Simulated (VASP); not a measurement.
# CuF2 (C2/m) in VASP: further runs

Runs on CuF2. Level: LDA+U. Tasks: single point.

Everything below comes from runs of VASP 6.6.1. Logs are shortened: lines on timing, memory, paths and dates and some standing lists are left out, and cuts for length are marked.

## 1. The crystal as given

The structure is monoclinic, space group C2/m (No. 12). The conventional cell has a = 5.188 Å, b = 3.180 Å, c = 3.658 Å, α = 90.00°, β = 90.04°, γ = 90.00°. Cu (site symmetry 2/m) is surrounded by 6 F at 1.93 to 2.14 Å. F (site symmetry m) is surrounded by 3 Cu at 1.93 to 2.14 Å.

The cell comes from a database or a generator and needn't be the stable form of this composition.

## 2. Single point, LDA+U, collinear spin, random start

Input file INCAR:

```
  ALGO = Normal
  EDIFF = 1E-6
  ENCUT = 520
  ISIF = 2
  ISMEAR = 0
  ISPIN = 2
  LASPH = T
  LCHARG = F
  LDAU = T
  LDAUJ = 0 0
  LDAUL = 2 -1
  LDAUPRINT = 1
  LDAUTYPE = 2
  LDAUU = 7 0
  LMAXMIX = 4
  LORBIT = 11
  LREAL = F
  LWAVE = F
  MAGMOM = 0.1 0 0
  NELM = 60
  PREC = Accurate
  SIGMA = 0.05
```

Input file KPOINTS:

```
k-points
0
Gamma
  7 7 5
```

Input file POSCAR:

```
CuF2
1.0
    2.5939458400     -1.5901404000      0.0000000000
    2.5939458400      1.5901404000      0.0000000000
   -0.0025537700      0.0000000000      3.6580075800
Cu F
1 2
Direct
    0.0000000000      0.0000000000      0.0000000000
    0.6879000000      0.6879000000      0.2889000000
    0.3121000000      0.3121000000      0.7111000000
```

Potentials or basis: VASP PAW LDA potentials, release 64 (Cu, F).

The run is started by

```sh
cat potpaw_LDA.64/Cu/POTCAR potpaw_LDA.64/F/POTCAR > POTCAR
mpirun -np 1 vasp_std > vasp.out
```

OUTCAR:

```text
EDIFF = 1E-6
   ENCUT = 520
   ISIF = 2
   ISMEAR = 0
   ISPIN = 2
   LASPH = T
   LORBIT = 11
   LREAL = F
   NELM = 60
   PREC = Accurate

 ion  position               nearest neighbor table
   1  0.000  0.000  0.000-   2 1.93   3 1.93   2 2.14   2 2.14   3 2.14   3 2.14
   2  0.688  0.688  0.289-   1 1.93   1 2.14   1 2.14
   3  0.312  0.312  0.711-   1 1.93   1 2.14   1 2.14

  LATTYP: Found a base centered monoclinic cell.
 ALAT       =     5.1878916800
 B/A-ratio  =     0.6130198925
 C/A-ratio  =     0.7051050209
 COS(beta)  =    -0.0006981312

  Lattice vectors:

 A1 = (   2.5939458400,  -1.5901404000,   0.0000000000)
 A2 = (   2.5939458400,   1.5901404000,   0.0000000000)
 A3 = (  -0.0025537700,   0.0000000000,   3.6580075800)

Analysis of symmetry for initial positions (statically):
=====================================================================
 Subroutine PRICEL returns:
 Original cell was already a primitive cell.

 Routine SETGRP: Setting up the symmetry group for a
 base centered monoclinic supercell.

 Subroutine GETGRP returns: Found  4 space group operations
 (whereof  4 operations were pure point group operations)
 out of a pool of  4 trial point group operations.

The static configuration has the point symmetry C_2h.

Analysis of symmetry for dynamics (positions and initial velocities):
=====================================================================
 Subroutine PRICEL returns:
 Original cell was already a primitive cell.

 Routine SETGRP: Setting up the symmetry group for a
 base centered monoclinic supercell.

 Subroutine GETGRP returns: Found  4 space group operations
 (whereof  4 operations were pure point group operations)
 out of a pool of  4 trial point group operations.

The dynamic configuration has the point symmetry C_2h.

Analysis of structural, dynamic, and magnetic symmetry:
=====================================================================
 Subroutine PRICEL returns:
 Original cell was already a primitive cell.

 Routine SETGRP: Setting up the symmetry group for a
 base centered monoclinic supercell.

 Subroutine GETGRP returns: Found  4 space group operations
 (whereof  4 operations were pure point group operations)
 out of a pool of  4 trial point group operations.

The overall configuration has the point symmetry C_2h.

 Subroutine INISYM returns: Found  4 space group operations
 (whereof  4 operations are pure point group operations),
 and found     1 'primitive' translations

----------------------------------------------------------------------------------------

                                     Primitive cell

  volume of cell :      30.1766

  direct lattice vectors                    reciprocal lattice vectors
     2.593945840 -1.590140400  0.000000000     0.192756530 -0.314437643  0.000134569
     2.593945840  1.590140400  0.000000000     0.192756530  0.314437643  0.000134569
    -0.002553770  0.000000000  3.658007580     0.000000000  0.000000000  0.273372862

  length of vectors
     3.042548523  3.042548523  3.658008471     0.368817204  0.368817204  0.273372862

  position of ions in fractional coordinates (direct lattice)
     0.000000000  0.000000000  0.000000000
     0.687900000  0.687900000  0.288900000
     0.312100000  0.312100000  0.711100000

  ion indices of the primitive-cell ions
   primitive index   ion index
                 1           1
                 2           2
                 3           3
[... 66 lines left out ...]
   ISPIN  =      2    spin polarized calculation?
   LNONCOLLINEAR =      F non collinear calculations
   LSORBIT =      F    spin-orbit coupling
   LASPH  =      T    aspherical Exc in radial PAW
   ENCUT  =  520.0 eV  38.22 Ry    6.18 a.u.   5.66  5.66  6.80*2*pi/ulx,y,z
   NELM   =     60;   NELMIN=  2; NELMDL= -5     # of ELM steps
   EDIFF  = 0.1E-05   stopping-criterion for ELM
   LREAL  =      F    real-space projection
[... 7 lines left out ...]
   TEBEG  =    0.0;   TEEND  =   0.0 temperature during run
   PSTRESS=    0.0 pullay stress
   NELECT =      25.0000    total number of electrons
   NUPDOWN=      -1.0000    fix difference up-down
   EMIN   =  10.00;   EMAX   =-10.00  energy-range for DOS
[... 5 lines left out ...]
     AMIX     =   0.40;   BMIX     =  1.00
     AMIX_MAG =   1.60;   BMIX_MAG =  1.00
  volume/ion in A,a.u.               =      10.06        67.88
  Fermi-wavevector in a.u.,A,eV,Ry     =   1.537557  2.905561 32.165275  2.364081
  Thomas-Fermi vector in A             =   2.644049
   LORBIT       =     11    0 simple, 1 ext, 2 COOP (PROOUT), +10 PAW based schemes
 LDA+U is selected, type is set to LDAUTYPE =  2
   angular momentum for each species LDAUL =     2   -1
   U (eV)           for each species LDAUU =   7.0  0.0
   J (eV)           for each species LDAUJ =   0.0  0.0
   GGA     = CA    functional components
   LHFCALC =     F    Hartree Fock is set to
   AEXX    =    0.0000 exact exchange contribution
   IVDW    =     0    specifies the selected vdW correction
   LEPSILON=     F    determine dielectric tensor
   LRPA    =     F    only Hartree local field effects (RPA)
 spin polarized calculation
 Gauss-broadening in eV      SIGMA  =   0.05
  energy-cutoff  :      520.00
  volume of cell :       30.18
 maximum number of plane-waves:       829
   NGX = 11   NGY = 11   NGZ = 13

 number of electron      24.9999987 magnetization       0.6543929

 Free energy of the ion-electron system (eV)
  ---------------------------------------------------
  ext. energy  EPLUGINS =         0.00000000
  ---------------------------------------------------
  free energy    TOTEN  =       -12.24950489 eV

  energy without entropy =      -12.24250658  energy(sigma->0) =      -12.24600573

atom =   1  type =  1  l = 2

 onsite density matrix

spin component  1

  0.9910  0.0091  0.0000  0.0000  0.0000
  0.0091  0.9907  0.0000  0.0000  0.0000
  0.0000  0.0000  0.9802 -0.0024 -0.0011
  0.0000  0.0000 -0.0024  1.0035 -0.0193
  0.0000  0.0000 -0.0011 -0.0193  0.9936

spin component  2

  0.9903  0.0093  0.0000  0.0000  0.0000
  0.0093  0.9900  0.0000  0.0000  0.0000
  0.0000  0.0000  0.9784  0.0171 -0.0164
  0.0000  0.0000  0.0171  0.4945  0.3706
  0.0000  0.0000 -0.0164  0.3706  0.6928

 occupancies and eigenvectors

  o =  0.2093  v =  0.0000  0.0000  0.0000  0.0000  0.0000  0.0000  0.0000  0.0306 -0.7928  0.6087      0.0000  0.0000  0.0000  0.0000  0.0000  0.0000  0.0000  0.0000  0.0000  0.0000
  o =  0.9754  v =  0.0000  0.0000  0.0000  0.0000  0.0000  0.0000  0.0000  0.5786  0.5106  0.6359      0.0000  0.0000  0.0000  0.0000  0.0000  0.0000  0.0000  0.0000  0.0000  0.0000
  o =  0.9769  v =  0.0000  0.0000 -0.5873 -0.5090 -0.6293  0.0000  0.0000  0.0000  0.0000  0.0000      0.0000  0.0000  0.0000  0.0000  0.0000  0.0000  0.0000  0.0000  0.0000  0.0000
  o =  0.9809  v =  0.0000  0.0000  0.0000  0.0000  0.0000  0.7001 -0.7140  0.0000  0.0000  0.0000      0.0000  0.0000  0.0000  0.0000  0.0000  0.0000  0.0000  0.0000  0.0000  0.0000
  o =  0.9810  v =  0.0000  0.0000  0.0000  0.0000  0.0000  0.0000  0.0000  0.8150 -0.3328 -0.4744      0.0000  0.0000  0.0000  0.0000  0.0000  0.0000  0.0000  0.0000  0.0000  0.0000
  o =  0.9817  v =  0.7003 -0.7138  0.0000  0.0000  0.0000  0.0000  0.0000  0.0000  0.0000  0.0000      0.0000  0.0000  0.0000  0.0000  0.0000  0.0000  0.0000  0.0000  0.0000  0.0000
  o =  0.9818  v =  0.0000  0.0000 -0.8088  0.3390  0.4806  0.0000  0.0000  0.0000  0.0000  0.0000      0.0000  0.0000  0.0000  0.0000  0.0000  0.0000  0.0000  0.0000  0.0000  0.0000
  o =  0.9994  v =  0.0000  0.0000  0.0000  0.0000  0.0000 -0.7140 -0.7001  0.0000  0.0000  0.0000      0.0000  0.0000  0.0000  0.0000  0.0000  0.0000  0.0000  0.0000  0.0000  0.0000
  o =  0.9999  v = -0.7138 -0.7003  0.0000  0.0000  0.0000  0.0000  0.0000  0.0000  0.0000  0.0000      0.0000  0.0000  0.0000  0.0000  0.0000  0.0000  0.0000  0.0000  0.0000  0.0000
  o =  1.0186  v =  0.0000  0.0000  0.0313 -0.7912  0.6108  0.0000  0.0000  0.0000  0.0000  0.0000      0.0000  0.0000  0.0000  0.0000  0.0000  0.0000  0.0000  0.0000  0.0000  0.0000

 number of electron      24.9999988 magnetization       0.9999282

 Free energy of the ion-electron system (eV)
  ---------------------------------------------------
  ext. energy  EPLUGINS =         0.00000000
  ---------------------------------------------------
  free energy    TOTEN  =       -11.72344644 eV

  energy without entropy =      -11.72344644  energy(sigma->0) =      -11.72344644

 E-fermi :   1.3072     XC(G=0): -11.8931

 val. band max:        1.0589139339   @ k =  -0.2857   0.4286   0.4000
 cond. band min:       3.2495568716   @ k =  -0.2857  -0.2857   0.4000
 fundamental gap:      2.1906429377
 Fermi energy:         1.3072473563

 spin component 1

 k-point     1 :       0.0000    0.0000    0.0000
  band No.  band energies     occupation
      1     -20.6109      1.00000
      2     -18.9044      1.00000
      3      -5.9051      1.00000
      4      -4.7920      1.00000
      5      -4.5586      1.00000
      6      -3.2759      1.00000
[... 895 lines left out ...]
      5      -2.8471      1.00000
      6      -2.6947      1.00000
[... 8 lines left out ...]
     15      12.0872      0.00000
     16      17.0817      0.00000

 [... further k-points ...]
[... 5 lines left out ...]
  --------------------------------------------------------------------------------------
  -------------------------------------------------------------------------------------
  Total       -2.9074688     -0.8046377     -1.0769750      0.0000000      0.0000000      0.7585955
  in kB     -154.3670721    -42.7208609    -57.1801433      0.0000000      0.0000000     40.2763290
  external PRESSURE =     -84.7560254 kB  Pullay stress =       0.0000000 kB

 VOLUME and BASIS-vectors are now :
 -----------------------------------------------------------------------------
  energy-cutoff  :      520.00
  volume of cell :       30.18
      direct lattice vectors                 reciprocal lattice vectors
     2.593945840 -1.590140400  0.000000000     0.192756530 -0.314437643  0.000134569
     2.593945840  1.590140400  0.000000000     0.192756530  0.314437643  0.000134569
    -0.002553770  0.000000000  3.658007580     0.000000000  0.000000000  0.273372862

 POSITION                                       TOTAL-FORCE (eV/Angst)
 -----------------------------------------------------------------------------------
      0.00000      0.00000      0.00000         0.000000      0.000000      0.000000
      3.56801      0.00000      1.05680         0.041731      0.000000     -2.190320
      1.61733      0.00000      2.60121        -0.041731      0.000000      2.190320
 -----------------------------------------------------------------------------------
    total drift:                                0.000000      0.000000      0.000000

  FREE ENERGIE OF THE ION-ELECTRON SYSTEM (eV)
  ---------------------------------------------------
  free  energy   TOTEN  =       -11.7234464422 eV

  energy  without entropy=      -11.7234464422  energy(sigma->0) =      -11.72344644

 total charge

# of ion       s       p       d       tot
------------------------------------------
    1        0.288   0.311   9.086   9.684
    2        1.734   4.304   0.000   6.039
    3        1.734   4.304   0.000   6.039
--------------------------------------------------
tot          3.757   8.919   9.086  21.762

 magnetization (x)

# of ion       s       p       d       tot
------------------------------------------
    1        0.004   0.000   0.813   0.817
    2        0.002   0.085   0.000   0.087
    3        0.002   0.085   0.000   0.087
--------------------------------------------------
tot          0.007   0.171   0.813   0.991
```

It took 2.4 min on 1 thread of Intel Xeon Platinum 8175M at 2.50GHz (Skylake/Cascade Lake), shared host; peak memory 0.18 GiB.

Results:

```yaml
Free_energy: -11.7234 eV
Pressure: -8.5 GPa
Largest_force: 2.191 eV/Å
Band_gap_on_the_k_mesh: 2.19 eV, indirect (least direct gap 2.52 eV)
Net_moment: 1.00 μB per cell
Site_moments: Cu +0.82; F +0.09 μB
Valence_electrons_inside_the_program's_atomic_spheres: Cu 9.68; F 6.04
```

Forces on the atoms (eV/Å):
```
Cu   0.000  0.000  0.000
F    0.042  0.000 -2.190
F   -0.042  0.000  2.190
```

Eigenvalues of the final occupation matrices:
```tsv
site	spin	trace	eigenvalues
site 1 d	1	4.96	0.98 0.98 0.98 1.00 1.02
site 1 d	2	4.15	0.21 0.98 0.98 0.98 1.00
```

Caveat: an odd mesh through Γ misses points on the zone boundary, where band edges often lie; a cell with one magnetic atom can't hold antiferromagnetic order, which such compounds often take; forces of over 1 eV/Å show positions far from the minimum, so gaps and moduli don't describe the material at rest.

## 3. Single point, LDA+U, collinear spin, ferromagnetic start

Input file INCAR:

```
PREC = Accurate
ENCUT = 520
EDIFF = 1E-7
ISMEAR = 0
SIGMA = 0.05
LREAL = False
LASPH = True
NELM = 100
ALGO = Fast
ISIF = 2
LWAVE = False
LCHARG = False
ISPIN = 2
MAGMOM = 0.6 0 0
LORBIT = 11
NUPDOWN = 4
LMAXMIX = 4
LDAU = True
LDAUTYPE = 2
LDAUL = 2 -1
LDAUU = 7 0
LDAUJ = 0 0
LDAUPRINT = 1
NBANDS = 24
```

Input file KPOINTS:

```
Automatic mesh
0
Gamma
  7 7 5
```

POSCAR is that of step 2.

Potentials or basis: VASP PAW LDA potentials, release 64 (Cu, F).

The run is started by

```sh
cat potpaw_LDA.64/Cu/POTCAR potpaw_LDA.64/F/POTCAR > POTCAR
mpirun -np 1 vasp_std > vasp.out
```

It took 5.1 min on 1 thread of Intel Xeon Platinum 8175M at 2.50GHz (Skylake/Cascade Lake), shared host; peak memory 0.19 GiB.

It converged, with:

- Free energy: 1.7353 eV
- Pressure: 39.9 GPa
- Largest force: 1.488 eV/Å
- Net moment: 4.00 μB per cell
- Site moments: Cu +1.89; F +0.71 μB
- Valence electrons inside the program's atomic spheres: Cu 9.65; F 5.91

Forces on the atoms (eV/Å):
```
Cu   0.000  0.000  0.000
F   -0.305  0.000  1.456
F    0.305  0.000 -1.456
```

Stress tensor (GPa, compression positive):
```
49.17  0.00 -3.33
 0.00 36.12  0.00
-3.33  0.00 34.49
```

Eigenvalues of the final occupation matrices:
```tsv
site	spin	trace	eigenvalues
site 1 d	1	4.97	0.98 0.98 0.98 1.00 1.02
site 1 d	2	3.62	0.24 0.45 0.98 0.98 0.98
```

Caveat: the moment is held away from its start; the pressure on the cell as given is tens of GPa; the total moment is fixed, so each spin has its own Fermi level; a cell with one magnetic atom can't hold antiferromagnetic order, which such compounds often take; forces of over 1 eV/Å show positions far from the minimum, so gaps and moduli don't describe the material at rest.
